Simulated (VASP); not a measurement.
# MgCuC2O6 (R-3) in VASP: single point with r2SCAN

Aim: the single point of MgCuC2O6 with r2SCAN.

All numbers are computed with VASP 6.6.1; they aren't measurements. Logs are shortened: lines on timing, memory, paths and dates and some standing lists are left out, and cuts for length are marked.

**1. Starting point**

The structure is trigonal, space group R-3 (No. 148). Conventional cell: a = 4.547 Å, b = 4.547 Å, c = 14.888 Å, α = 90.00°, β = 90.00°, γ = 120.00°. Cu (site symmetry -3) has 6 O at 1.64 Å as nearest neighbours. Mg (site symmetry -3) is surrounded by 6 O at 2.05 Å. Around C (site symmetry 3) lie 9 O at 2.33 to 2.46 Å. O (site symmetry 1) has 1 Cu at 1.64 Å as nearest neighbours.

The cell was built by a generator and needn't be a form met in nature.

**2. Single point, r2SCAN**

Contents of POSCAR:

```
MgCuC2O6
1.0
    2.2735232900      3.9378555400      0.0000000000
   -2.2735232900      3.9378555400      0.0000000000
    0.0000000000     -2.6252370300      4.9626969100
Cu Mg C O
1 1 2 6
Direct
    0.0000000000      0.0000000000      0.0000000000
    0.5000000000      0.5000000000      0.5000000000
    0.2435000000      0.2435000000      0.7305000000
    0.7565000000      0.7565000000      0.2695000000
    0.7618000000      0.7662000000      0.8367000000
    0.3087000000      0.7618000000      0.8367000000
    0.7662000000      0.3087000000      0.8367000000
    0.2382000000      0.2338000000      0.1633000000
    0.6913000000      0.2382000000      0.1633000000
    0.2338000000      0.6913000000      0.1633000000
```

Contents of INCAR.step1:

```
SYSTEM = MgCuC2O6
ALGO = Normal ; EDIFF = 1E-4
ENCUT = 520 ; GGA = PE
ISMEAR = -1 ; LASPH = .True.
LCHARG = .False. ; LREAL = .False.
LWAVE = .True. ; NBANDS = 40
NELM = 100 ; PREC = Accurate
SIGMA = 0.1
```

Contents of INCAR.step2:

```
SYSTEM = MgCuC2O6
ALGO = Normal ; EDIFF = 1E-7
ENCUT = 520 ; ISIF = 2
ISMEAR = -1 ; ISTART = 1
LASPH = .True. ; LCHARG = .False.
LMIXTAU = .True. ; LREAL = .False.
LWAVE = .False. ; METAGGA = R2SCAN
NBANDS = 40 ; NELM = 100
PREC = Accurate ; SIGMA = 0.1
```

Contents of KPOINTS:

```
k-points
0
Gamma
  6 6 6
  0 0 0
```

Potentials or basis: VASP PAW PBE potentials, release 64 (Cu, Mg, C, O).

On the command line:

```console
$ cat potpaw_PBE.64/Cu/POTCAR potpaw_PBE.64/Mg/POTCAR potpaw_PBE.64/C/POTCAR potpaw_PBE.64/O/POTCAR > POTCAR
$ cp INCAR.step1 INCAR
$ mpirun -np 1 vasp_std > vasp.out
$ cp INCAR.step2 INCAR
$ mpirun -np 1 vasp_std > vasp.out
```

OUTCAR:

```text
SYSTEM = MgCuC2O6
   EDIFF = 1E-7
   ENCUT = 520
   ISIF = 2
   ISMEAR = -1
   ISTART = 1
   LASPH = .True.
   LREAL = .False.
   METAGGA = R2SCAN
   NELM = 100
   PREC = Accurate

 ion  position               nearest neighbor table
   1  0.000  0.000  0.000-   5 1.64   8 1.64   7 1.64  10 1.64   9 1.64   6 1.64
   2  0.500  0.500  0.500-   5 2.05   8 2.05   6 2.05   9 2.05   7 2.05  10 2.05   3 2.86   4 2.86
                             3 2.86   3 2.86   4 2.86   4 2.86
   3  0.243  0.243  0.730-   2 2.86   2 2.86   2 2.86
   4  0.757  0.757  0.270-   2 2.86   2 2.86   2 2.86
   5  0.762  0.766  0.837-   1 1.64   2 2.05
   6  0.309  0.762  0.837-   1 1.64   2 2.05
   7  0.766  0.309  0.837-   1 1.64   2 2.05
   8  0.238  0.234  0.163-   1 1.64   2 2.05
   9  0.691  0.238  0.163-   1 1.64   2 2.05
  10  0.234  0.691  0.163-   1 1.64   2 2.05

  LATTYP: Found a trigonal (rhomboedric) cell.
 ALAT       =     5.6142885679
 COS(alpha) =     0.6720260515

  Lattice vectors:

 A1 = (   2.2735232900,   1.3126185100,   4.9626969100)
 A2 = (  -2.2735232900,   1.3126185100,   4.9626969100)
 A3 = (   0.0000000000,  -2.6252370300,   4.9626969100)

Analysis of symmetry for initial positions (statically):
=====================================================================
 Subroutine PRICEL returns:
 Original cell was already a primitive cell.

 Routine SETGRP: Setting up the symmetry group for a
 trigonal (rhombohedral) supercell.

 Subroutine GETGRP returns: Found  6 space group operations
 (whereof  6 operations were pure point group operations)
 out of a pool of 12 trial point group operations.

The static configuration has the point symmetry S_6 .

Analysis of symmetry for dynamics (positions and initial velocities):
=====================================================================
 Subroutine PRICEL returns:
 Original cell was already a primitive cell.

 Routine SETGRP: Setting up the symmetry group for a
 trigonal (rhombohedral) supercell.

 Subroutine GETGRP returns: Found  6 space group operations
 (whereof  6 operations were pure point group operations)
 out of a pool of 12 trial point group operations.

The dynamic configuration has the point symmetry S_6 .

 Subroutine INISYM returns: Found  6 space group operations
 (whereof  6 operations are pure point group operations),
 and found     1 'primitive' translations

----------------------------------------------------------------------------------------

                                     Primitive cell

  volume of cell :      88.8601

  direct lattice vectors                    reciprocal lattice vectors
     2.273523290  3.937855540  0.000000000     0.219922973  0.126972662  0.067167780
    -2.273523290  3.937855540  0.000000000    -0.219922973  0.126972662  0.067167780
     0.000000000 -2.625237030  4.962696910     0.000000000  0.000000000  0.201503339

  length of vectors
     4.547044579  4.547044579  5.614288030     0.262677904  0.262677904  0.201503339

  position of ions in fractional coordinates (direct lattice)
     0.000000000  0.000000000  0.000000000
     0.500000000  0.500000000  0.500000000
     0.243500000  0.243500000  0.730500000
     0.756500000  0.756500000  0.269500000
     0.761800000  0.766200000  0.836700000
     0.308700000  0.761800000  0.836700000
     0.766200000  0.308700000  0.836700000
     0.238200000  0.233800000  0.163300000
     0.691300000  0.238200000  0.163300000
     0.233800000  0.691300000  0.163300000

  ion indices of the primitive-cell ions
   primitive index   ion index
                 1           1
                 2           2
                 3           3
                 4           4
                 5           5
                 6           6
                 7           7
                 8           8
                 9           9
                10          10

----------------------------------------------------------------------------------------

 KPOINTS: k-points

Automatic generation of k-mesh.
 Grid dimensions read from file:
 generate k-points for:    6    6    6

 Generating k-lattice:

  Cartesian coordinates                     Fractional coordinates (reciprocal lattice)
     0.036653829  0.021162110  0.011194630     0.166666667  0.000000000  0.000000000
    -0.036653829  0.021162110  0.011194630     0.000000000  0.166666667  0.000000000
     0.000000000  0.000000000  0.033583890     0.000000000  0.000000000  0.166666667

  Length of vectors
     0.043779651  0.043779651  0.033583890

  Shift w.r.t. Gamma in fractional coordinates (k-lattice)
     0.000000000  0.000000000  0.000000000

 Subroutine IBZKPT returns following result:
 ===========================================

 Found     40 irreducible k-points:

 Following reciprocal coordinates:
            Coordinates               Weight
  0.000000  0.000000  0.000000      1.000000
  0.166667  0.000000  0.000000      6.000000
  0.333333  0.000000  0.000000      6.000000
  0.500000  0.000000  0.000000      3.000000
  0.166667  0.166667  0.000000      6.000000
  0.333333  0.166667  0.000000      6.000000
[... 16 lines left out ...]
  0.166667  0.166667  0.166667      6.000000
  0.333333  0.166667  0.166667      6.000000
 [... further k-points ...]
   k-points           NKPTS =     40   k-points in BZ     NKDIM =     40   number of bands    NBANDS=     40
   number of dos      NEDOS =    301   number of ions     NIONS =     10
   total plane-waves  NPLWV =  54432
   dimension x,y,z NGX =    36 NGY =   36 NGZ =   42
   dimension x,y,z NGXF=    72 NGYF=   72 NGZF=   84
   ions per type =               1   1   2   6
   NGX,Y,Z   is equivalent  to a cutoff of  13.16, 13.16, 12.44 a.u.
   NGXF,Y,Z  is equivalent  to a cutoff of  26.32, 26.32, 24.87 a.u.
 SYSTEM =  MgCuC2O6
   PREC   = accura    normal or accurate (medium, high low for compatibility)
   ISTART =      1    job   : 0-new  1-cont  2-samecut
   ICHARG =      0    charge: 1-file 2-atom 10-const
   ISPIN  =      1    spin polarized calculation?
   LNONCOLLINEAR =      F non collinear calculations
   LSORBIT =      F    spin-orbit coupling
   LASPH  =      T    aspherical Exc in radial PAW
   ENCUT  =  520.0 eV  38.22 Ry    6.18 a.u.   8.45  8.45 10.44*2*pi/ulx,y,z
   NELM   =    100;   NELMIN=  2; NELMDL=  0     # of ELM steps
   EDIFF  = 0.1E-06   stopping-criterion for ELM
   LREAL  =      F    real-space projection
   EDIFFG = 0.1E-05   stopping-criterion for IOM
   NSW    =      0    number of steps for IOM
   IBRION =     -1    ionic relax: 0-MD 1-quasi-New 2-CG
   NFREE  =      0    steps in history (QN), initial steepest desc. (CG)
   ISIF   =      2    stress and relaxation
   ISYM   =      2    0-nonsym 1-usesym 2-fastsym
   POTIM  = 0.5000    time-step for ionic-motion
   TEBEG  =    0.0;   TEEND  =   0.0 temperature during run
   PSTRESS=    0.0 pullay stress
   NELECT =      57.0000    total number of electrons
   NUPDOWN=      -1.0000    fix difference up-down
   EMIN   =  10.00;   EMAX   =-10.00  energy-range for DOS
   EFERMI =   0.00;   METHOD = LEGACY
   ISMEAR =    -1;   SIGMA  =   0.10  broadening in eV -4-tet -1-fermi 0-gaus
   EFERMI_NEDOS =   21; number of points for ismear=-14 and -15
   IALGO  =     38    algorithm
   IMIX   =      4    mixing-type and parameters
     AMIX     =   0.40;   BMIX     =  1.00
     AMIX_MAG =   1.60;   BMIX_MAG =  1.00
  volume/ion in A,a.u.               =       8.89        59.97
  Fermi-wavevector in a.u.,A,eV,Ry     =   1.411879  2.668064 27.121884  1.993402
  Thomas-Fermi vector in A             =   2.533685
   LORBIT       =      0    0 simple, 1 ext, 2 COOP (PROOUT), +10 PAW based schemes
   METAGGA = R2SCAN    functional components
   LHFCALC =     F    Hartree Fock is set to
   AEXX    =    0.0000 exact exchange contribution
   IVDW    =     0    specifies the selected vdW correction
   LEPSILON=     F    determine dielectric tensor
   LRPA    =     F    only Hartree local field effects (RPA)
 non-spin polarized calculation
  energy-cutoff  :      520.00
  volume of cell :       88.86
 maximum number of plane-waves:      2419
 NGX is ok and might be reduce to    36
   NGX = 17   NGY = 17   NGZ = 21

 number of electron      56.9999982 magnetization

 Free energy of the ion-electron system (eV)
  ---------------------------------------------------
  ext. energy  EPLUGINS =         0.00000000
  ---------------------------------------------------
  free energy    TOTEN  =       -53.01908570 eV

  energy without entropy =      -52.84826888  energy(sigma->0) =      -52.93367729

 E-fermi :   3.9509     XC(G=0): -12.1520

 val. band max:        3.9445982388   @ k =   0.5000   0.1667  -0.3333
 cond. band min:       3.9524299213   @ k =   0.1667   0.1667   0.1667
 fundamental gap:      0.0078316825
 Fermi energy:         3.9508614276

 k-point     1 :       0.0000    0.0000    0.0000
  band No.  band energies     occupation
      1     -18.4391      2.00000
      2     -15.7905      2.00000
      3     -14.8940      2.00000
      4     -14.8939      2.00000
      5     -14.6758      2.00000
      6     -14.6758      2.00000
[... 32 lines left out ...]
     39      15.5887      0.00000
     40      15.5887      0.00000

 k-point     2 :       0.1667    0.0000    0.0000
  band No.  band energies     occupation
      1     -18.2740      2.00000
      2     -15.9011      2.00000
      3     -15.1777      2.00000
      4     -14.9604      2.00000
      5     -14.6335      2.00000
      6     -14.5517      2.00000
[... 935 lines left out ...]
     39      15.7230      0.00000
     40      16.0310      0.00000

 k-point    24 :       0.3333    0.1667    0.1667
  band No.  band energies     occupation
      1     -17.9034      2.00000
      2     -16.1530      2.00000
      3     -15.6398      2.00000
      4     -14.9634      2.00000
      5     -14.6626      2.00000
      6     -14.4033      2.00000
[... 32 lines left out ...]
     39      15.5744      0.00000
     40      15.8472      0.00000

 [... further k-points ...]

------------------------ aborting loop because EDIFF is reached ----------------------------------------

  FORCE on cell =-STRESS in cart. coord.  units (eV):
  Direction    XX          YY          ZZ          XY          YZ          ZX
  --------------------------------------------------------------------------------------
  -------------------------------------------------------------------------------------
  Total       30.7929510     30.7929148     12.5064239     -0.0000074     -0.0000000      0.0000000
  in kB      555.2070315    555.2063800    225.4949350     -0.0001342     -0.0000002      0.0000000
  external PRESSURE =     445.3027822 kB  Pullay stress =       0.0000000 kB

 VOLUME and BASIS-vectors are now :
 -----------------------------------------------------------------------------
  energy-cutoff  :      520.00
  volume of cell :       88.86
      direct lattice vectors                 reciprocal lattice vectors
     2.273523290  3.937855540  0.000000000     0.219922973  0.126972662  0.067167780
    -2.273523290  3.937855540  0.000000000    -0.219922973  0.126972662  0.067167780
     0.000000000 -2.625237030  4.962696910     0.000000000  0.000000000  0.201503339

 POSITION                                       TOTAL-FORCE (eV/Angst)
 -----------------------------------------------------------------------------------
      0.00000      0.00000      0.00000         0.000000      0.000000      0.000000
      0.00000      2.62524      2.48135         0.000000      0.000000      0.000000
      0.00000     -0.00000      3.62525         0.000000     -0.000000      1.227250
      0.00000      5.25047      1.33745         0.000000      0.000000     -1.227250
     -0.01000      3.82051      4.15229        -0.209635     -2.290085     -4.549576
     -1.03013      2.01894      4.15229         2.088091      0.963494     -4.549576
      1.04014      2.03627      4.15229        -1.878456      1.326592     -4.549576
      0.01000      1.42997      0.81041         0.209635      2.290085      4.549576
      1.03013      3.23154      0.81041        -2.088091     -0.963494      4.549576
     -1.04014      3.21421      0.81041         1.878456     -1.326592      4.549576
 -----------------------------------------------------------------------------------
    total drift:                                0.000000     -0.000000      0.000000

  FREE ENERGIE OF THE ION-ELECTRON SYSTEM (eV)
  ---------------------------------------------------
  free  energy   TOTEN  =       -53.0190857006 eV

  energy  without entropy=      -52.8482688753  energy(sigma->0) =      -52.93367729
```

Wall time 9.1 min (1 thread of Intel Xeon Platinum 8488C (Sapphire Rapids), shared host); peak memory 0.32 GiB.

What came out:

```yaml
Free_energy: -53.0191 eV
Pressure: 44.5 GPa
Largest_force: 5.098 eV/Å
Band_gap_on_the_k_mesh: none (metal or under the smearing width)
```

Forces in eV/Å, atoms in the order of the input:
```
Cu   0.000  0.000  0.000
Mg   0.000  0.000  0.000
C    0.000  0.000  1.227
C    0.000  0.000 -1.227
O   -0.210 -2.290 -4.550
O    2.088  0.963 -4.550
O   -1.878  1.327 -4.550
O    0.210  2.290  4.550
O   -2.088 -0.963  4.550
O    1.878 -1.327  4.550
```

Stress tensor (GPa, compression positive):
```
55.52  0.00  0.00
 0.00 55.52  0.00
 0.00  0.00 22.55
```

Caveat: the pressure on the cell as given is tens of GPa; the PAW data sets were made with another functional, which shifts forces and pressure a little; an odd number of electrons without spin polarisation forces a metal; a magnetic or distorted state may lie lower; the run has no spin polarisation; semilocal functionals often make such compounds metallic where correlation or magnetic order opens a gap, which also shifts bond lengths. With open d or f shells a metallic result of r2SCAN can be an artefact of self-interaction; +U or a hybrid may open a gap.
